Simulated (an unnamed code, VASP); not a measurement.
# Ir2Rh3 (Ir-Rh-Rh-Rh-Ir stack, (111) layers) in two plane-wave programs, part 2 of 2

Aim: how closely do two programs agree when they are given the same cell, functional and k mesh? Of the first pair: The structure shown is the start of the unnamed-code relaxation below; VASP solves that cell, so the two are compared at the walk's first step.

VASP 6.6.1 and the unnamed code.

So far. Step 3 (VASP: single point, PBE, start cell, pair 1): The run ends at a pressure of -0.03 GPa, with forces up to 0.20 eV/Å.

### Step 6. VASP: single point, PBE, relaxed cell, pair 2

Level of this step: PBE; plane waves and PAW (Ir, Rh_pv) (VASP).

The same cell, functional, mesh and smearing now go to VASP, with its own data sets.

INCAR

```
SYSTEM = Ir2Rh3
PREC = Accurate
ENCUT = 400
EDIFF = 1E-06
NELM = 120
ISMEAR = 0
SIGMA = 0.1
LREAL = .FALSE.
ALGO = Normal
GGA = PE
NBANDS = 39
LASPH = .TRUE.
LORBIT = 11
LWAVE = .FALSE.
LCHARG = .FALSE.
ISIF = 2
LDIPOL = .TRUE.
IDIPOL = 3
DIPOL = 0.5 0.5 0.239
LVHAR = .TRUE.
GGA_COMPAT = .FALSE.
NELMDL = -8
KPAR = 2
```

POSCAR

```
Ir2Rh3
1.0
    2.6809803167     -0.0000028803      0.0000000000
   -1.3404876640      2.3217985015      0.0000000000
    0.0000000000      0.0000000000     41.3514443109
Ir Rh
2 3
Direct
    0.9999999999      1.0000000000      0.1321198783
    0.3333333333      0.6666666666      0.3461154126
    0.3333333333      0.6666666666      0.1852985339
    0.6666666666      0.3333333333      0.2391176455
    0.9999999999      1.0000000000      0.2929367570
```

KPOINTS

```
Automatic mesh
0
Gamma
12 12 1
0 0 0
```

The projector-augmented-wave data sets are Ir and Rh_pv (PBE family, release 64).

On the command line:

```sh
mpirun -np 2 vasp_std
```

Numbers of over 12 decimals in the logs are rounded to 6 here.

What it wrote:

```text
[... set-up lines as in an earlier step ...]
 entering main loop
       N       E                     dE             d eps       ncg     rms          rms(c)
DAV:   1     0.498636545249E+03    0.49864E+03   -0.31746E+04  1962   0.115E+03
DAV:   2    -0.151438224152E+02   -0.51378E+03   -0.49263E+03  1603   0.387E+02
DAV:   3    -0.402059905307E+02   -0.25062E+02   -0.22192E+02  1752   0.800E+01
DAV:   4    -0.410127023230E+02   -0.80671E+00   -0.79666E+00  1762   0.152E+01
[...]
DAV:  26    -0.378370750477E+02   -0.80164E-05   -0.10751E-06   952   0.367E-03    0.141E-03
DAV:  27    -0.378370767086E+02   -0.16608E-05   -0.16652E-07   973   0.213E-03    0.652E-04
DAV:  28    -0.378370775000E+02   -0.79143E-06   -0.34108E-08   902   0.107E-03
   1 F= -.37837078E+02 E0= -.37822864E+02  d E =-.284266E-01
```

Parts of OUTCAR (step 6):

```text
  Total       -0.2385346     -0.2385346     -0.2994801      0.0000000     -0.0000000     -0.0000000
  in kB       -1.4847500     -1.4847500     -1.8641037      0.0000000     -0.0000000     -0.0000000
  external PRESSURE =      -1.6112012 kB  Pullay stress =       0.0000000 kB

 POSITION                                       TOTAL-FORCE (eV/Angst)
 -----------------------------------------------------------------------------------
      2.68098     -0.00000      5.46335         0.000000      0.000000     -0.015924
      0.00000      1.54786     14.31237         0.000000      0.000000      0.015924
      0.00000      1.54786      7.66236        -0.000000     -0.000000      0.014873
      1.34049      0.77393      9.88786         0.000000      0.000000      0.000000
      2.68098     -0.00000     12.11336         0.000000      0.000000     -0.014873
 -----------------------------------------------------------------------------------
    total drift:                                0.000001      0.000001     -0.001043

  FREE ENERGIE OF THE ION-ELECTRON SYSTEM (eV)
  ---------------------------------------------------
  free  energy   TOTEN  =       -37.8370775000 eV

  energy  without entropy=      -37.8086508953  energy(sigma->0) =      -37.82286420

[... 1 part as in an earlier step ...]

[... 2 further parts left out ...]
[key lines of the parts left out:]
E-fermi :  -1.0130
```

The run ends at a pressure of -0.16 GPa, with forces up to 0.016 eV/Å.

### Step 7. Side by side

What differs besides the data sets and the points named for the pairs above, as far as they apply: the data sets hold 85 valence electrons in the unnamed code (on its PAW soft_1 files) and 63 in VASP. Total energies have different zeros and are not compared.

The largest component of a force difference here is 16 meV/Å. Where the cell holds vacuum, a pressure given here is an average over it and none of the material.

### Step 8. The unnamed code: relaxation, PBE

This run makes the geometry at which the two programs are then compared.

The structure compared here is the end of the unnamed-code relaxation.

input.yaml

```yaml
crystal:
  lattice:
    - [2.6809803167, -2.8803e-06, 0.0]
    - [-1.340487664, 2.3217985015, 0.0]
    - [0.0, 0.0, 41.3514443109]
  atoms:
    - { symbol: Ir, position: [0.0, 0.0, 0.1321198783] }
    - { symbol: Rh, position: [0.3333333333, 0.6666666667, 0.1852985339] }
    - { symbol: Rh, position: [0.6666666667, 0.3333333333, 0.2391176455] }
    - { symbol: Rh, position: [0.0, 0.0, 0.292936757] }
    - { symbol: Ir, position: [0.3333333333, 0.6666666667, 0.3461154126] }
  periodic: [true, true, false]
kpoints:
  mp_grid: { grid: [12, 12, 1] }
hamiltonian:
  xc: pbe
  pseudopotentials: { kind: paw, paw: { folder: soft_1 } }
scf:
  occupations: { method: methfessel_paxton, width: 0.2 }
output:
  forces: true
  stress: true
  eigenvalues: true
relax:
  adjacent_minimum: "off"
  f_tol: 0.001
  max_steps: 60
  cell: { stress_2d_tol: 0.002 }
```

On the command line:

```sh
dft run input.yaml --threads 4 --pin off --max-ram 12288MiB --backend cpu --events-out ev --progress --plain --runs-dir out
```

What it wrote:

```text
[...]
Crystal: 5 atoms, lattice volume = 257.400 Å³
Basis set: ecut = 420 eV, 5113 PW (Γ), exchange–correlation on 36×36×576 points (8 copies of the dense FFT grid, shifted against one another)
Bands: 51, of which v1, the nominal top of the filled ones, is band 43 counted from 1 (42 counted from 0)
Symmetry: 12 space group operations
[...]
k-points: 19 of 144
[...]
cell:  # Å, volume = 257.2518 Å³
    - [2.680208, -2.8794342692016447e-6, 0]
    - [-1.340102, 2.321130, 0]
    - [0, 0, 41.3514443109]
  atoms:
    - { symbol: Ir, position: [-1.89365279308124e-18, -4.702108193911977e-17, 0.132087] }
    - { symbol: Rh, position: [0.333333, 0.666667, 0.185291] }
    - { symbol: Rh, position: [0.666667, 0.333333, 0.239118] }
    - { symbol: Rh, position: [-1.840277805848909e-18, -4.699439442067362e-17, 0.292944] }
    - { symbol: Ir, position: [0.333333, 0.666667, 0.346148] }
[key lines of the parts left out:]
SCF converged after 9 iterations
Free energy (F): -43080.797391 eV
Fermi energy:    -5.526248 eV
P = ½ c Tr σ = 0.0000 N/m
```

Elapsed: 28 s, on 4 threads of Arm Neoverse V2, shared host; peak memory 0.76 GiB.

### Step 9. VASP: single point, PBE, relaxed cell, pair 3

The same cell, functional, mesh and smearing now go to VASP, with its own data sets.

INCAR, as its differences from that of step 6:

```diff
@@ -5,4 +5,4 @@
 NELM = 120
-ISMEAR = 0
-SIGMA = 0.1
+ISMEAR = 1
+SIGMA = 0.2
 LREAL = .FALSE.
```

POSCAR

```
Ir2Rh3
1.0
    2.6802083259     -0.0000028794      0.0000000000
   -1.3401016693      2.3211299374      0.0000000000
    0.0000000000      0.0000000000     41.3514443109
Ir Rh
2 3
Direct
    0.9999999999      1.0000000000      0.1320870452
    0.3333333333      0.6666666666      0.3461482457
    0.3333333333      0.6666666666      0.1852908767
    0.6666666666      0.3333333333      0.2391176455
    0.9999999999      1.0000000000      0.2929444143
```

KPOINTS is that of step 6.

On the command line:

```sh
mpirun -np 2 vasp_std
```

What it wrote:

```text
[... set-up lines as in an earlier step ...]
 entering main loop
       N       E                     dE             d eps       ncg     rms          rms(c)
DAV:   1     0.505102183428E+03    0.50510E+03   -0.31772E+04  1962   0.115E+03
DAV:   2    -0.157167729934E+02   -0.52082E+03   -0.49902E+03  1616   0.388E+02
DAV:   3    -0.401521137702E+02   -0.24435E+02   -0.22246E+02  1735   0.799E+01
DAV:   4    -0.410063597470E+02   -0.85425E+00   -0.84447E+00  1806   0.144E+01
[...]
DAV:  27    -0.378201218862E+02   -0.33353E-05   -0.30712E-07   906   0.209E-03    0.471E-04
DAV:  28    -0.378201230953E+02   -0.12091E-05   -0.53833E-08   944   0.875E-04    0.820E-04
DAV:  29    -0.378201239595E+02   -0.86415E-06   -0.25552E-08   860   0.559E-04
   1 F= -.37820124E+02 E0= -.37823509E+02  d E =0.101545E-01
```

From OUTCAR (step 9):

```text
  Total       -0.2340541     -0.2340541     -0.3010842     -0.0000000      0.0000000      0.0000000
  in kB       -1.4577007     -1.4577007     -1.8751675     -0.0000000      0.0000000      0.0000000
  external PRESSURE =      -1.5968563 kB  Pullay stress =       0.0000000 kB

 POSITION                                       TOTAL-FORCE (eV/Angst)
 -----------------------------------------------------------------------------------
      2.68021     -0.00000      5.46199         0.000000     -0.000000     -0.015468
      0.00000      1.54742     14.31373         0.000000     -0.000000      0.015468
      0.00000      1.54742      7.66205         0.000000      0.000000      0.014531
      1.34010      0.77371      9.88786         0.000000     -0.000000      0.000000
      2.68021     -0.00000     12.11367        -0.000000     -0.000000     -0.014531
 -----------------------------------------------------------------------------------
    total drift:                                0.000001      0.000001     -0.001035

  FREE ENERGIE OF THE ION-ELECTRON SYSTEM (eV)
  ---------------------------------------------------
  free  energy   TOTEN  =       -37.8201239595 eV

  energy  without entropy=      -37.8302784794  energy(sigma->0) =      -37.82350880

[... 1 part as in an earlier step ...]

[... 2 further parts left out ...]
[key lines of the parts left out:]
E-fermi :  -1.0046
```

The run ends at a pressure of -0.16 GPa, with forces up to 0.015 eV/Å.

### Step 10. Side by side

What differs besides the data sets and the points named for the pairs above, as far as they apply: the data sets hold 85 valence electrons in the unnamed code (on its PAW soft_1 files) and 63 in VASP. Total energies have different zeros and are not compared.

The largest component of a force difference here is 16 meV/Å. Where the cell holds vacuum, a pressure given here is an average over it and none of the material.

### Step 11. What came out

| Quantity | Value |
| --- | --- |
| r.m.s. force difference (single point, PBE, start cell, pair 1) | 7.5 meV/Å |
| r.m.s. force difference (single point, PBE, relaxed cell, pair 2) | 7.8 meV/Å |
| r.m.s. force difference (single point, PBE, relaxed cell, pair 3) | 7.8 meV/Å |

The r.m.s. force difference is 7.8 meV/Å (single point, PBE, relaxed cell, pair 2), within the 12 meV/Å picked in this series as the mark of a large difference. The data sets hold unlike numbers of valence electrons (85 in the unnamed code and 63 in VASP), so part of the differences may come from the potentials. Such differences can come from data sets, numerical settings and the points named under the comparisons, not from the functional's error against experiment.

[Lines on the potential files, build, host, timing and source positions are cut from VASP's logs without a mark.]

[Logs are printed without paths, hosts, clocks, repeated set-up lines and the standing remarks that a program may print on its own settings, such as how far it seeks lower states.]

[Hosts, paths, dates, database ids (printed as entryN), source tags and the programs' standing remarks are cut or masked in the printed files.]

[VASP runs that did not converge can be left out without a line of their own.]
